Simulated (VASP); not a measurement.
All values below come from PBE GGA, VASP's PBE PAW potentials (set 64) (plane waves; VASP 6.6.1).

VASP input:

**KPOINTS**
```
Automatic mesh
0
G
 1 1 1
```

File POSCAR:
```
Al35ScN36
1.0
  4.6932676572  -8.1289780182   0.0000000000
  4.6932676572   8.1289780182   0.0000000000
  0.0000000000   0.0000000000  10.0192026154
Al N Sc
35 36 1
Cart
  1.5644209880  -0.9032188766   2.5048006538
  1.5644209880   0.9032188766   0.0000000000
  1.5644209880  -0.9032188766   7.5144019615
  1.5423954829   0.9239071256   5.0018163873
  3.0852602925   1.8317026168   2.4609165464
  3.1288466692   3.6128836353   0.0000000000
  3.1433676394   1.7669553069   7.4996436761
  3.1173481635   3.6074047041   5.0575932882
  4.6932676572   4.5161025119   2.5048006538
  4.6932676572   6.3225402650   0.0000000000
  4.6932676572   4.5161025119   7.5144019615
  4.6932676572   6.3225402650   5.0096013077
  3.1288466692  -3.6128836353   2.5048006538
  3.1288419760  -1.8064377532   0.0000000000
  3.1288466692  -3.6128836353   7.5144019615
  3.1192489369  -1.8513910016   4.9854249718
  4.7179542451  -0.8930820410   2.5459695574
  4.6932676572   0.9032270056   0.0000000000
  4.6444248207  -0.8922447563   7.5508017247
  6.3005663385   1.8016823010   2.4939197998
  6.2576886452   3.6128836353   0.0000000000
  6.2100848313   1.8267439402   7.5437181484
  6.2454439099   3.5874643210   4.9857355671
  4.6932676572  -6.3225402650   2.5048006538
  4.6932676572  -4.5161025119   0.0000000000
  4.6932676572  -6.3225402650   7.5144019615
  4.6932676572  -4.5161025119   5.0096013077
  6.2576886452  -3.6128836353   2.5048006538
  6.2576933384  -1.8064377532   0.0000000000
  6.2576886452  -3.6128836353   7.5144019615
  6.2362357187  -1.8111037865   4.9825494606
  7.8221143264  -0.9032188766   2.5048006538
  7.8221143264   0.9032188766   0.0000000000
  7.8221143264  -0.9032188766   7.5144019615
  7.8270234844   0.9199157974   5.0105130551
  1.5644209880  -0.9032188766   4.4184683534
  1.5644209880   0.9032188766   1.9136676995
  1.5644209880  -0.9032188766   9.4280696611
  1.5644209880   0.9032188766   6.9232690072
  3.1335446301   1.8007312106   4.3717989076
  3.1288466692   3.6128836353   1.9136676995
  3.1288419760   1.8064377532   9.4280696611
  3.1288466692   3.6128836353   6.9232690072
  4.6932676572   4.5161025119   4.4184683534
  4.6932676572   6.3225402650   1.9136676995
  4.6932676572   4.5161025119   9.4280696611
  4.6932676572   6.3225402650   6.9232690072
  3.1288466692  -3.6128836353   4.4184683534
  3.1288419760  -1.8064377532   1.9136676995
  3.1288466692  -3.6128836353   9.4280696611
  3.1288419760  -1.8064377532   6.9232690072
  4.6744007212  -0.8759461553   4.3896631459
  4.6719743018   0.8804252222   1.8883692129
  4.6932676572  -0.9032270056   9.4280696611
  4.7170062050   0.9009021178   6.9434577005
  6.2310261916   1.7641345516   4.4250910463
  6.2576886452   3.6128836353   1.9136676995
  6.2576933384   1.8064377532   9.4280696611
  6.2576886452   3.6128836353   6.9232690072
  4.6932676572  -6.3225402650   4.4184683534
  4.6932676572  -4.5161025119   1.9136676995
  4.6932676572  -6.3225402650   9.4280696611
  4.6932676572  -4.5161025119   6.9232690072
  6.2576886452  -3.6128836353   4.4184683534
  6.2576933384  -1.8064377532   1.9136676995
  6.2576886452  -3.6128836353   9.4280696611
  6.2576933384  -1.8064377532   6.9232690072
  7.8221143264  -0.9032188766   4.4184683534
  7.8221143264   0.9032188766   1.9136676995
  7.8221143264  -0.9032188766   9.4280696611
  7.8221143264   0.9032188766   6.9232690072
  4.6690363163   0.9401244368   5.0022071362
```

**INCAR**
```
LMAXMIX=4
LCHARG=.False.
NELECT=298.0
EDIFF=1E-5
NSW=60
PREC=Normal
NELMIN=4
ISIF=2   # forces and stress, cell fixed
NELM=100   # most electronic steps
SYSTEM=Al35ScN36
EDIFFG=-0.03
ISYM=0
ENCUT=400
ALGO=Fast   # Davidson, then RMM-DIIS
LREAL=Auto
GGA=PE
IBRION=2
LASPH=.True.
LWAVE=.False.
SIGMA=0.05   # width (eV)
ISMEAR=0
```

POTCAR, in this order: Al N Sc_sv (PBE.64 set). Program: vasp_gam.

What VASP printed:

OSZICAR:
```
...
       N       E                     dE             d eps       ncg     rms          rms(c)
DAV:   1    -0.515077613204E+03   -0.17129E+00   -0.76948E+01   400   0.222E+01    0.219E+00
RMM:   2    -0.515114661144E+03   -0.37048E-01   -0.15660E+00   422   0.498E+00    0.295E+00
RMM:   3    -0.515160179829E+03   -0.45519E-01   -0.51553E-01   444   0.177E+00    0.197E+00
RMM:   4    -0.515148191664E+03    0.11988E-01   -0.63231E-02   508   0.680E-01    0.145E+00
RMM:   5    -0.515147894861E+03    0.29680E-03   -0.54225E-02   497   0.471E-01    0.619E-01
RMM:   6    -0.515144617124E+03    0.32777E-02   -0.18606E-02   459   0.279E-01    0.348E-01
RMM:   7    -0.515144584220E+03    0.32904E-04   -0.18111E-03   459   0.126E-01    0.219E-01
RMM:   8    -0.515144623809E+03   -0.39589E-04   -0.53734E-04   424   0.455E-02    0.151E-01
RMM:   9    -0.515144607658E+03    0.16151E-04   -0.18862E-04   371   0.445E-02    0.331E-02
RMM:  10    -0.515144612734E+03   -0.50760E-05   -0.10508E-04   334   0.296E-02    0.223E-02
RMM:  11    -0.515144616397E+03   -0.36621E-05   -0.38400E-05   262   0.194E-02
   3 F= -.51514462E+03 E0= -.51514462E+03  d E =-.133043E+01
       N       E                     dE             d eps       ncg     rms          rms(c)
DAV:   1    -0.515185492339E+03   -0.40880E-01   -0.27487E+01   416   0.162E+01    0.116E+00
RMM:   2    -0.515296450266E+03   -0.11096E+00   -0.13810E+00   475   0.338E+00    0.138E+00
RMM:   3    -0.515312248743E+03   -0.15798E-01   -0.23667E-01   465   0.108E+00    0.108E+00
RMM:   4    -0.515305159973E+03    0.70888E-02   -0.31177E-02   485   0.415E-01    0.744E-01
RMM:   5    -0.515305807374E+03   -0.64740E-03   -0.36444E-02   441   0.374E-01    0.356E-01
RMM:   6    -0.515303711027E+03    0.20963E-02   -0.78990E-03   489   0.205E-01    0.138E-01
RMM:   7    -0.515303833163E+03   -0.12214E-03   -0.21152E-03   482   0.811E-02    0.832E-02
RMM:   8    -0.515303867489E+03   -0.34326E-04   -0.47231E-04   410   0.485E-02    0.629E-02
RMM:   9    -0.515303853362E+03    0.14127E-04   -0.26555E-04   365   0.338E-02    0.171E-02
RMM:  10    -0.515303859214E+03   -0.58526E-05   -0.14973E-04   316   0.312E-02    0.733E-03
RMM:  11    -0.515303865614E+03   -0.63995E-05   -0.68695E-05   264   0.197E-02
   4 F= -.51530387E+03 E0= -.51530387E+03  d E =-.159249E+00
       N       E                     dE             d eps       ncg     rms          rms(c)
DAV:   1    -0.515305191399E+03   -0.13322E-02   -0.41215E-01   448   0.197E+00    0.167E-01
RMM:   2    -0.515306889639E+03   -0.16982E-02   -0.21303E-02   474   0.405E-01    0.142E-01
RMM:   3    -0.515307056064E+03   -0.16643E-03   -0.30843E-03   452   0.126E-01    0.962E-02
RMM:   4    -0.515306965700E+03    0.90364E-04   -0.42118E-04   427   0.594E-02    0.497E-02
RMM:   5    -0.515306973269E+03   -0.75686E-05   -0.27747E-04   384   0.484E-02    0.236E-02
RMM:   6    -0.515306966298E+03    0.69701E-05   -0.63205E-05   306   0.287E-02
   5 F= -.51530697E+03 E0= -.51530697E+03  d E =-.162350E+00
       N       E                     dE             d eps       ncg     rms          rms(c)
DAV:   1    -0.515316826213E+03   -0.98529E-02   -0.74668E+00   392   0.826E+00    0.552E-01
RMM:   2    -0.515334973770E+03   -0.18148E-01   -0.23842E-01   458   0.147E+00    0.325E-01
RMM:   3    -0.515337028718E+03   -0.20549E-02   -0.38897E-02   442   0.477E-01    0.204E-01
RMM:   4    -0.515336538359E+03    0.49036E-03   -0.58071E-03   494   0.183E-01    0.118E-01
RMM:   5    -0.515336539348E+03   -0.98945E-06   -0.15311E-03   454   0.821E-02    0.471E-02
RMM:   6    -0.515336572406E+03   -0.33058E-04   -0.42860E-04   434   0.445E-02    0.192E-02
RMM:   7    -0.515336584536E+03   -0.12130E-04   -0.14857E-04   313   0.280E-02    0.116E-02
RMM:   8    -0.515336589496E+03   -0.49606E-05   -0.62157E-05   256   0.183E-02
   6 F= -.51533659E+03 E0= -.51533659E+03  d E =-.296232E-01
       N       E                     dE             d eps       ncg     rms          rms(c)
DAV:   1    -0.515336731568E+03   -0.14703E-03   -0.43202E-01   440   0.199E+00    0.134E-01
RMM:   2    -0.515337809575E+03   -0.10780E-02   -0.14086E-02   450   0.358E-01    0.745E-02
RMM:   3    -0.515337938414E+03   -0.12884E-03   -0.23238E-03   434   0.118E-01    0.454E-02
RMM:   4    -0.515337918628E+03    0.19786E-04   -0.35931E-04   430   0.502E-02    0.247E-02
RMM:   5    -0.515337920719E+03   -0.20904E-05   -0.11515E-04   344   0.360E-02    0.124E-02
RMM:   6    -0.515337924781E+03   -0.40625E-05   -0.46154E-05   270   0.188E-02
   7 F= -.51533792E+03 E0= -.51533792E+03  d E =-.309585E-01
       N       E                     dE             d eps       ncg     rms          rms(c)
DAV:   1    -0.515339284740E+03   -0.13640E-02   -0.15316E+00   400   0.392E+00    0.267E-01
RMM:   2    -0.515345299503E+03   -0.60148E-02   -0.71352E-02   469   0.747E-01    0.125E-01
RMM:   3    -0.515345916739E+03   -0.61724E-03   -0.98951E-03   456   0.228E-01    0.945E-02
RMM:   4    -0.515345866131E+03    0.50608E-04   -0.13123E-03   496   0.869E-02    0.522E-02
RMM:   5    -0.515345866913E+03   -0.78163E-06   -0.41993E-04   420   0.519E-02    0.192E-02
RMM:   6    -0.515345876735E+03   -0.98222E-05   -0.13092E-04   335   0.317E-02    0.935E-03
RMM:   7    -0.515345880576E+03   -0.38411E-05   -0.42381E-05   264   0.190E-02
   8 F= -.51534588E+03 E0= -.51534588E+03  d E =-.795579E-02
       N       E                     dE             d eps       ncg     rms          rms(c)
DAV:   1    -0.515345860077E+03    0.16657E-04   -0.63082E-02   456   0.794E-01    0.529E-02
RMM:   2    -0.515346119918E+03   -0.25984E-03   -0.30217E-03   472   0.152E-01    0.250E-02
RMM:   3    -0.515346146325E+03   -0.26408E-04   -0.39967E-04   403   0.461E-02    0.199E-02
RMM:   4    -0.515346144684E+03    0.16410E-05   -0.53251E-05   271   0.280E-02
   9 F= -.51534614E+03 E0= -.51534614E+03  d E =-.821990E-02
       N       E                     dE             d eps       ncg     rms          rms(c)
DAV:   1    -0.515347392035E+03   -0.12457E-02   -0.83245E-01   392   0.270E+00    0.162E-01
RMM:   2    -0.515349496354E+03   -0.21043E-02   -0.26113E-02   449   0.507E-01    0.795E-02
RMM:   3    -0.515349816400E+03   -0.32005E-03   -0.46384E-03   443   0.163E-01    0.574E-02
RMM:   4    -0.515349827340E+03   -0.10941E-04   -0.76246E-04   454   0.659E-02    0.346E-02
RMM:   5    -0.515349829837E+03   -0.24961E-05   -0.20734E-04   398   0.410E-02    0.118E-02
RMM:   6    -0.515349835974E+03   -0.61375E-05   -0.70919E-05   310   0.252E-02
  10 F= -.51534984E+03 E0= -.51534984E+03  d E =-.369129E-02
       N       E                     dE             d eps       ncg     rms          rms(c)
DAV:   1    -0.515349549519E+03    0.28032E-03   -0.30058E-01   392   0.162E+00    0.964E-02
RMM:   2    -0.515350310171E+03   -0.76065E-03   -0.93372E-03   449   0.304E-01    0.475E-02
RMM:   3    -0.515350442399E+03   -0.13223E-03   -0.17935E-03   436   0.101E-01    0.341E-02
RMM:   4    -0.515350447361E+03   -0.49620E-05   -0.28655E-04   409   0.425E-02    0.206E-02
RMM:   5    -0.515350449643E+03   -0.22821E-05   -0.93024E-05   312   0.310E-02
  11 F= -.51535045E+03 E0= -.51535045E+03  d E =-.430496E-02
       N       E                     dE             d eps       ncg     rms          rms(c)
DAV:   1    -0.515350002175E+03    0.44519E-03   -0.67989E-01   392   0.250E+00    0.156E-01
RMM:   2    -0.515352071503E+03   -0.20693E-02   -0.24560E-02   455   0.468E-01    0.710E-02
RMM:   3    -0.515352398445E+03   -0.32694E-03   -0.43428E-03   446   0.151E-01    0.512E-02
RMM:   4    -0.515352409644E+03   -0.11199E-04   -0.64337E-04   437   0.591E-02    0.339E-02
RMM:   5    -0.515352408318E+03    0.13266E-05   -0.20639E-04   392   0.401E-02    0.110E-02
RMM:   6    -0.515352413600E+03   -0.52823E-05   -0.65744E-05   294   0.234E-02
  12 F= -.51535241E+03 E0= -.51535241E+03  d E =-.196396E-02
```

OUTCAR:
```
------------------------ aborting loop because EDIFF is reached ----------------------------------------
  FORCE on cell =-STRESS in cart. coord.  units (eV):
  Direction    XX          YY          ZZ          XY          YZ          ZX
  --------------------------------------------------------------------------------------
  Total       33.8707134     34.0850614     22.3785978     -0.0198823     -0.0035926      0.0019618
  in kB       70.9840052     71.4332215     46.8995879     -0.0416681     -0.0075292      0.0041114
  external PRESSURE =      63.1056049 kB  Pullay stress =       0.0000000 kB
  volume of cell :      764.49
      direct lattice vectors                 reciprocal lattice vectors
     4.693267657 -8.128978018  0.000000000     0.106535582 -0.061508347  0.000000000
     4.693267657  8.128978018  0.000000000     0.106535582  0.061508347  0.000000000
     0.000000000  0.000000000 10.019202615     0.000000000  0.000000000  0.099808342
  FREE ENERGIE OF THE ION-ELECTRON SYSTEM (eV)
  ---------------------------------------------------
  free  energy   TOTEN  =      -515.3524136000 eV

  energy  without entropy=     -515.3524136000  energy(sigma->0) =     -515.35241360

 reached required accuracy - stopping structural energy minimisation
```
(Selected blocks of OUTCAR.)

### CONTCAR
```
Al35ScN36
   1.00000000000000
     4.6932676571999998   -8.1289780181999998    0.0000000000000000
     4.6932676571999998    8.1289780181999998    0.0000000000000000
     0.0000000000000000    0.0000000000000000   10.0192026153999993
  Al              N               Sc
    35    36     1
Direct
     0.2218713616974616    0.1104934380806715    0.2494461628664879
     0.1100934958617255    0.2206600683893816    0.9995607202667052
     0.2219131280129160    0.1105775494371979    0.7495088815900538
     0.1076227590953953    0.2189433484052909    0.5000342265821619
     0.2175899443818543    0.4420511869083432    0.2462959133246839
     0.1101030027516771    0.5559457264905741    0.9994850129604860
     0.2203525826539723    0.4433557193492035    0.7532715377242089
     0.1076044787243578    0.5548576492184740    0.5000231265353661
     0.2219273796895272    0.7777318760363569    0.2494358702092168
     0.1110271876311061    0.8887101896539139    0.9993853433057240
     0.2220167367810727    0.7775659294318589    0.7495434801652935
     0.1108399873384305    0.8884266899190348    0.4998273813510086
     0.5552701125745524    0.1108138564539596    0.2498879144886199
     0.4438472622520649    0.2207251393683443    0.9996130019351118
     0.5557363029832727    0.1109121772729746    0.7500677527391670
     0.4443902420578575    0.2191143985078030    0.5001999175222999
     0.5573864634086541    0.4420141979256365    0.2465504032329284
     0.4442658163942168    0.5553146722010658    0.0004968425829790
     0.5559627263377040    0.4432941179658378    0.7532344226102170
     0.5574535487328370    0.7815624048756660    0.2465339614850685
     0.4439212964956856    0.8895307474432814    0.9996798479751989
     0.5560699734101400    0.7787233229712365    0.7532104470259894
     0.4444118043861779    0.8914742880634473    0.5002220334984071
     0.8887801435367707    0.1107387598923260    0.2497333559077610
     0.7777400366961472    0.2221486867114285    0.0002141477030387
     0.8884833287882364    0.1110568894565439    0.7498573174973225
     0.7774772704690199    0.2218486513394680    0.4989698805325719
     0.8887605280892730    0.4446064606388777    0.2497977928327644
     0.7789051855928928    0.5559046471851821    0.9997813311911603
     0.8883541181948682    0.4437133013652156    0.7499358288241934
     0.7800484349234952    0.5549666018554884    0.5002320394644901
     0.8890516213215917    0.7777875085284307    0.2495871811237104
     0.7789501007427522    0.8896041123392293    0.9996497082367298
     0.8888458110693189    0.7775558941868778    0.7497331076459176
     0.7800257123762715    0.8912815263343834    0.5001444454297099
     0.2220518026826097    0.1109699088352992    0.4412141842363498
     0.1099622592629106    0.2200665655896559    0.1897917500908594
     0.2219498736358705    0.1105595524054575    0.9405324115926960
     0.1108118656514237    0.2219523701384629    0.6915741627746420
     0.2033082691557311    0.4347579061064262    0.4353794192432903
     0.1099284459730911    0.5563791914140503    0.1896915164217681
     0.2206070196323113    0.4435523477894968    0.9442529536893915
     0.1107482580381391    0.5551400921226981    0.6915975918404154
     0.2221344396638140    0.7772177908174007    0.4411796614019229
     0.1109619227500507    0.8886320352439430    0.1906449226615748
     0.2220428365819271    0.7778688636870079    0.9405057924570894
     0.1108816133618616    0.8884795772270758    0.6909090831754423
     0.5554785601938615    0.1108279396748659    0.4409212678799530
     0.4433715006586580    0.2201146390303498    0.1898667696211384
     0.5560911730599359    0.1112378161282976    0.9409578909427930
     0.4443556267075079    0.2218425283734883    0.6917040523084605
     0.5641876894936287    0.4349795581325950    0.4357041448393997
     0.4441262957625681    0.5551806247138678    0.1952136915418224
     0.5561258868753650    0.4435574329894718    0.9442334911943400
     0.4440242188859386    0.5550520605360920    0.7034218400750984
     0.5640730313430460    0.7952221616301846    0.4356733235022837
     0.4434329079357779    0.8895723948473389    0.1898965406189265
     0.5561475787166767    0.7789377978478236    0.9442228553809215
     0.4444491729998233    0.8885410856226441    0.6917177445333594
     0.8882396201980305    0.1106181432676349    0.4407741036168292
     0.7777178358654361    0.2221530220167899    0.1914862130872541
     0.8884041950762886    0.1112449659386373    0.9407496966269642
     0.7774865757730793    0.2218782248972879    0.6904338859658327
     0.8882481146684345    0.4438490366898381    0.4408205996110082
     0.7793074824056514    0.5563610565064029    0.1900066764603593
     0.8883521383645281    0.4437412400862661    0.9408268457925459
     0.7773626638432989    0.5551317612280890    0.6917559976360217
     0.8883021967833558    0.7772882722392278    0.4413079005639524
     0.7794090229879932    0.8895574848926204    0.1898575093002188
     0.8890851461047620    0.7777763986840067    0.9407419176940265
     0.7774459210128447    0.8885740608603722    0.6916451351679083
     0.4436039524404694    0.5548443575858266    0.4938541180864831
```

**OUTCAR**
```
 val. band max:       10.0241547748   @ k =   0.0000   0.0000   0.0000

 cond. band min:      10.5243002718   @ k =   0.0000   0.0000   0.0000


 Fermi energy:        10.2736446508

 k-point     1 :       0.0000    0.0000    0.0000
  band No.  band energies     occupation
      1     -40.8102      2.00000
      2     -19.6260      2.00000
      3     -19.6193      2.00000
      4     -19.6186      2.00000
      5      -9.0966      2.00000
      6      -8.2307      2.00000
      7      -8.2229      2.00000
      8      -7.9126      2.00000
      9      -7.9119      2.00000
     10      -7.9021      2.00000
     11      -7.8701      2.00000
     12      -7.8688      2.00000
     13      -7.7429      2.00000
     14      -7.2701      2.00000
     15      -7.2699      2.00000
     16      -7.2659      2.00000
     17      -7.2623      2.00000
     18      -7.2612      2.00000
     19      -7.2513      2.00000
     20      -7.2504      2.00000
     21      -7.2500      2.00000
     22      -7.1872      2.00000
     23      -7.1861      2.00000
     24      -7.1647      2.00000
     25      -7.0180      2.00000
     26      -6.8936      2.00000
     27      -6.6632      2.00000
     28      -6.6543      2.00000
     29      -6.6539      2.00000
     30      -6.6361      2.00000
     31      -6.6167      2.00000
     32      -6.5675      2.00000
     33      -6.5670      2.00000
     34      -6.5012      2.00000
     35      -6.5008      2.00000
     36      -6.4988      2.00000
     37      -6.4847      2.00000
     38      -6.3648      2.00000
     39      -6.3638      2.00000
     40      -6.3510      2.00000
     41       0.0750      2.00000
     42       1.1088      2.00000
     43       1.1450      2.00000
     44       1.1460      2.00000
     45       1.1801      2.00000
     46       1.1845      2.00000
     47       1.1858      2.00000
     48       1.2075      2.00000
     49       1.2082      2.00000
     50       1.2245      2.00000
     51       1.2247      2.00000
...
```

At this cut-off the stress carries a Pulay error, which pulls relaxed volumes low. The cell is charged, with a uniform compensating background. The supercell is sampled at Γ alone, which is coarse: total energies, pressure and levels can be off, energies of defects by several tenths of an eV.

The cell is a supercell with a defect, built from AlN (wurtzite): Sc_Al, charge -2. Sc and Al have the same valence here, so the two added electrons fill a level (band 149, 10.02 eV) far above the valence band, whose top is band 148 at 6.01 eV. VASP's "val. band max" is that filled level, and its distance to "cond. band min" is not the band gap of AlN. The run is not spin-polarised, so no state with unpaired spins was tried.
